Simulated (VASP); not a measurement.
VASP runs on CdTe (space group F-43m) share one base input (PBE GGA, plane waves, VASP's PBE PAW potentials (set 64)) and change the settings named in each case.

### KPOINTS
```
Automatic mesh
0
Gamma
9 9 9
0 0 0
```

### INCAR
```
SYSTEM = CdTe
PREC = Accurate
ENCUT = 300
EDIFF = 1E-6
NELM = 100
ALGO = Normal
LREAL = .FALSE.
LASPH = .TRUE.
ISMEAR = 0
SIGMA = 0.01
GGA = PE
LMAXMIX = 4
LWAVE = .FALSE.
LCHARG = .FALSE.
ISIF = 2
```

POSCAR:
```
CdTe
1
    0.0000000000     3.2919610000     3.2919610000
    3.2919610000     0.0000000000     3.2919610000
    3.2919610000     3.2919610000     0.0000000000
Cd Te
1 1
Direct
  0.0000000000   0.0000000000   0.0000000000
  0.2500000000   0.2500000000   0.2500000000
```

POTCAR, in this order: Cd Te (PBE.64 set). Program: vasp_std.

```csv
change,E (eV/atom),P (GPa),gap on the mesh (eV)
base run,-2.4040,0.67,0.62
GGA = PS,-2.7388,-1.51,0.52
"GGA_COMPAT = .FALSE., LNONCOLLINEAR = .TRUE., LSORBIT = .TRUE., MAGMOM = 0.0 0.0 0.0 0.0 0.0 0.0, program vasp_ncl",?,?,?
KPOINTS 2×2×2 Γ-centred mesh,?,?,?
```

Question: Fill in the missing entries.

Answer: 
- GGA_COMPAT = .FALSE., LNONCOLLINEAR = .TRUE., LSORBIT = .TRUE., MAGMOM = 0.0 0.0 0.0 0.0 0.0 0.0, program vasp_ncl, E (eV/atom): -2.4673
- GGA_COMPAT = .FALSE., LNONCOLLINEAR = .TRUE., LSORBIT = .TRUE., MAGMOM = 0.0 0.0 0.0 0.0 0.0 0.0, program vasp_ncl, P (GPa): 0.70
- GGA_COMPAT = .FALSE., LNONCOLLINEAR = .TRUE., LSORBIT = .TRUE., MAGMOM = 0.0 0.0 0.0 0.0 0.0 0.0, program vasp_ncl, gap on the mesh (eV): 0.36
- KPOINTS 2×2×2 Γ-centred mesh, E (eV/atom): -1.8019
- KPOINTS 2×2×2 Γ-centred mesh, P (GPa): 3.95
- KPOINTS 2×2×2 Γ-centred mesh, gap on the mesh (eV): 0.48

Energies of different potentials or functionals have different zeros.

The structure comes from a computed database's CdTe entry; how it stands against other phases isn't given here. The cell was not relaxed at this level.
